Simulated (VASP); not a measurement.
# YPd (Cmcm) in VASP: single point with r2SCAN

Aim: the single point of YPd with r2SCAN.

Everything below comes from runs of VASP 6.6.1. Logs are shortened: lines on timing, memory, paths and dates and some standing lists are left out, and cuts for length are marked.

**1. The cell of the first run**

The structure is orthorhombic, space group Cmcm (No. 63). Conventional cell: a = 3.661 Å, b = 10.339 Å, c = 4.457 Å, α = 90.00°, β = 90.00°, γ = 90.00°. Within 3.7 Å of Y (site symmetry m2m) lie 7 Pd at 2.84 to 2.96 Å and 8 Y at 3.65 to 3.67 Å. Within 3.7 Å of Pd (site symmetry m2m) lie 4 Pd at 2.84 to 3.66 Å and 7 Y at 2.84 to 2.96 Å.

**2. Single point, r2SCAN**

The input, POSCAR:

```
YPd
1.0
    3.6613780000      0.0000000000      0.0000000000
    1.8306890000     -5.1696380000      0.0000000000
    0.0000000000      0.0000000000     -4.4571590000
Y Pd
2 2
Direct
    0.1400000000      0.7200000000      0.7500000000
    0.8600000000      0.2800000000      0.2500000000
    0.4150000000      0.1700000000      0.7500000000
    0.5850000000      0.8300000000      0.2500000000
```

The input, INCAR.step1:

```
SYSTEM = YPd
ALGO = Normal
EDIFF = 1E-4
ENCUT = 520
GGA = PE
ISMEAR = 1
LASPH = .True.
LCHARG = .False.
LREAL = .False.
LWAVE = .True.
NBANDS = 29
NELM = 100
PREC = Accurate
SIGMA = 0.0278
```

The input, INCAR.step2:

```
SYSTEM = YPd
ALGO = Normal
EDIFF = 1E-7
ENCUT = 520
ISIF = 2
ISMEAR = 1
ISTART = 1
LASPH = .True.
LCHARG = .False.
LMIXTAU = .True.
LREAL = .False.
LWAVE = .False.
METAGGA = R2SCAN
NBANDS = 29
NELM = 100
PREC = Accurate
SIGMA = 0.0278
```

The input, KPOINTS:

```
k-points
0
Gamma
  7 7 6
  0 0 0
```

Potentials or basis: VASP PAW PBE potentials, release 64 (Y_sv, Pd).

On the command line:

```bash
$ cat potpaw_PBE.64/Y_sv/POTCAR potpaw_PBE.64/Pd/POTCAR > POTCAR
$ cp INCAR.step1 INCAR
$ mpirun -np 1 vasp_std > vasp.out
$ cp INCAR.step2 INCAR
$ mpirun -np 1 vasp_std > vasp.out
```

OUTCAR:

```text
SYSTEM = YPd
   EDIFF = 1E-7
   ENCUT = 520
   ISIF = 2
   ISMEAR = 1
   ISTART = 1
   LASPH = .True.
   LREAL = .False.
   METAGGA = R2SCAN
   NELM = 100
   PREC = Accurate

 ion  position               nearest neighbor table
   1  0.140  0.720  0.750-   3 2.84   4 2.94   4 2.94   4 2.94   4 2.94   3 2.96   3 2.96   2 3.65
                             2 3.65   2 3.67   2 3.67   2 3.67   2 3.67
   2  0.860  0.280  0.250-   4 2.84   3 2.94   3 2.94   3 2.94   3 2.94   4 2.96   4 2.96   1 3.65
                             1 3.65   1 3.67   1 3.67   1 3.67   1 3.67
   3  0.415  0.170  0.750-   4 2.84   4 2.84   1 2.84   2 2.94   2 2.94   2 2.94   2 2.94   1 2.96
                             1 2.96
   4  0.585  0.830  0.250-   3 2.84   3 2.84   2 2.84   1 2.94   1 2.94   1 2.94   1 2.94   2 2.96
                             2 2.96

  LATTYP: Found a base centered orthorhombic cell.
 ALAT       =     3.6613780000
 B/A-ratio  =     2.8238756009
 C/A-ratio  =     1.2173446719

  Lattice vectors:

 A1 = (   1.8306890000,   5.1696380000,   0.0000000000)
 A2 = (   1.8306890000,  -5.1696380000,   0.0000000000)
 A3 = (   0.0000000000,   0.0000000000,  -4.4571590000)

Analysis of symmetry for initial positions (statically):
=====================================================================
 Subroutine PRICEL returns:
 Original cell was already a primitive cell.

 Routine SETGRP: Setting up the symmetry group for a
 base centered orthorhombic supercell.

 Subroutine GETGRP returns: Found  8 space group operations
 (whereof  4 operations were pure point group operations)
 out of a pool of  8 trial point group operations.

The static configuration has the point symmetry C_2h.
 The point group associated with its full space group is D_2h.

Analysis of symmetry for dynamics (positions and initial velocities):
=====================================================================
 Subroutine PRICEL returns:
 Original cell was already a primitive cell.

 Routine SETGRP: Setting up the symmetry group for a
 base centered orthorhombic supercell.

 Subroutine GETGRP returns: Found  8 space group operations
 (whereof  4 operations were pure point group operations)
 out of a pool of  8 trial point group operations.

The dynamic configuration has the point symmetry C_2h.
 The point group associated with its full space group is D_2h.

 Subroutine INISYM returns: Found  8 space group operations
 (whereof  4 operations are pure point group operations),
 and found     1 'primitive' translations

[... 97 lines left out ...]
   NELM   =    100;   NELMIN=  2; NELMDL=  0     # of ELM steps
   EDIFF  = 0.1E-06   stopping-criterion for ELM
   LREAL  =      F    real-space projection
   EDIFFG = 0.1E-05   stopping-criterion for IOM
   NSW    =      0    number of steps for IOM
   IBRION =     -1    ionic relax: 0-MD 1-quasi-New 2-CG
   NFREE  =      0    steps in history (QN), initial steepest desc. (CG)
   ISIF   =      2    stress and relaxation
   ISYM   =      2    0-nonsym 1-usesym 2-fastsym
   POTIM  = 0.5000    time-step for ionic-motion
   TEBEG  =    0.0;   TEEND  =   0.0 temperature during run
   PSTRESS=    0.0 pullay stress
   NELECT =      42.0000    total number of electrons
   NUPDOWN=      -1.0000    fix difference up-down
   EMIN   =  10.00;   EMAX   =-10.00  energy-range for DOS
   EFERMI =   0.00;   METHOD = LEGACY
   ISMEAR =     1;   SIGMA  =   0.03  broadening in eV -4-tet -1-fermi 0-gaus
   EFERMI_NEDOS =   21; number of points for ismear=-14 and -15
   IALGO  =     38    algorithm
   IMIX   =      4    mixing-type and parameters
     AMIX     =   0.40;   BMIX     =  1.00
     AMIX_MAG =   1.60;   BMIX_MAG =  1.00
  volume/ion in A,a.u.               =      21.09       142.33
  Fermi-wavevector in a.u.,A,eV,Ry     =   1.297489  2.451898 22.905101  1.683477
  Thomas-Fermi vector in A             =   2.428878
   LORBIT       =      0    0 simple, 1 ext, 2 COOP (PROOUT), +10 PAW based schemes
   METAGGA = R2SCAN    functional components
   LHFCALC =     F    Hartree Fock is set to
   AEXX    =    0.0000 exact exchange contribution
   IVDW    =     0    specifies the selected vdW correction
   LEPSILON=     F    determine dielectric tensor
   LRPA    =     F    only Hartree local field effects (RPA)
 non-spin polarized calculation
 Methfessel and Paxton  Order N= 1 SIGMA  =   0.03
  energy-cutoff  :      520.00
  volume of cell :       84.37
 maximum number of plane-waves:      2286
   NGX = 13   NGY = 21   NGZ = 17

 number of electron      42.0000002 magnetization

 Free energy of the ion-electron system (eV)
  ---------------------------------------------------
  ext. energy  EPLUGINS =         0.00000000
  ---------------------------------------------------
  free energy    TOTEN  =       -90.15238273 eV

  energy without entropy =      -90.15183717  energy(sigma->0) =      -90.15220088

 E-fermi :   6.3977     XC(G=0): -11.9580

 val. band max:        6.3918187892   @ k =  -0.2857   0.2857   0.0000
 cond. band min:       6.4013690120   @ k =  -0.4286   0.2857   0.5000
 fundamental gap:      0.0095502228
 Fermi energy:         6.3976928441

 k-point     1 :       0.0000    0.0000    0.0000
  band No.  band energies     occupation
      1     -37.6959      2.00000
      2     -37.6421      2.00000
      3     -17.2465      2.00000
      4     -17.1413      2.00000
      5     -16.9568      2.00000
      6     -16.9225      2.00000
[... 757 lines left out ...]
     28      11.0987      0.00000
     29      11.4603      0.00000

 [... further k-points ...]

------------------------ aborting loop because EDIFF is reached ----------------------------------------

  FORCE on cell =-STRESS in cart. coord.  units (eV):
  Direction    XX          YY          ZZ          XY          YZ          ZX
  --------------------------------------------------------------------------------------
  -------------------------------------------------------------------------------------
  Total        2.5969655      3.2296357      3.2127840      0.0000000      0.0000000      0.0000000
  in kB       49.3189634     61.3339999     61.0139693      0.0000000      0.0000000      0.0000000
  external PRESSURE =      57.2223109 kB  Pullay stress =       0.0000000 kB

 VOLUME and BASIS-vectors are now :
 -----------------------------------------------------------------------------
  energy-cutoff  :      520.00
  volume of cell :       84.37
      direct lattice vectors                 reciprocal lattice vectors
     3.661378000  0.000000000  0.000000000     0.273121213  0.096718571  0.000000000
     1.830689000 -5.169638000  0.000000000     0.000000000 -0.193437142  0.000000000
     0.000000000  0.000000000 -4.457159000     0.000000000  0.000000000 -0.224358162

 POSITION                                       TOTAL-FORCE (eV/Angst)
 -----------------------------------------------------------------------------------
      1.83069     -3.72214     -3.34287        -0.000000     -0.154313     -0.000000
      3.66138     -1.44750     -1.11429         0.000000      0.154313      0.000000
      1.83069     -0.87884     -3.34287        -0.000000     -0.059515      0.000000
      3.66138     -4.29080     -1.11429         0.000000      0.059515     -0.000000
 -----------------------------------------------------------------------------------
    total drift:                                0.000000      0.000000     -0.000000

  FREE ENERGIE OF THE ION-ELECTRON SYSTEM (eV)
  ---------------------------------------------------
  free  energy   TOTEN  =       -90.1523827340 eV

  energy  without entropy=      -90.1518371716  energy(sigma->0) =      -90.15220088
```

OUTCAR.step1:

```text
SYSTEM = YPd
   EDIFF = 1E-4
   ENCUT = 520
   GGA = PE
   ISMEAR = 1
   LASPH = .True.
   LREAL = .False.
   NELM = 100
[... 1002 lines left out ...]
      3.66138     -1.44750     -1.11429         0.000000      0.076957      0.000000
      1.83069     -0.87884     -3.34287         0.000000     -0.086662     -0.000000
      3.66138     -4.29080     -1.11429        -0.000000      0.086662      0.000000
 -----------------------------------------------------------------------------------
    total drift:                                0.000000      0.000000     -0.000000

  FREE ENERGIE OF THE ION-ELECTRON SYSTEM (eV)
  ---------------------------------------------------
  free  energy   TOTEN  =       -26.8237415051 eV

  energy  without entropy=      -26.8233098646  energy(sigma->0) =      -26.82359762
```

It took 16 min on 1 thread of Intel Xeon Platinum 8259CL at 2.50GHz (Skylake/Cascade Lake), shared host; peak memory 0.32 GiB.

What came out:

```yaml
Free_energy: -90.1524 eV
Pressure: 5.7 GPa
Largest_force: 0.154 eV/Å
Band_gap_on_the_k_mesh: zero (bands 21 and 22 overlap by 1.69 eV)
```

Forces on the atoms (eV/Å):
```
Y    0.000 -0.154  0.000
Y    0.000  0.154  0.000
Pd   0.000 -0.060  0.000
Pd   0.000  0.060  0.000
```

Caveat: the cell stands under pressure; the PAW data sets were made with another functional, which shifts forces and pressure a little.
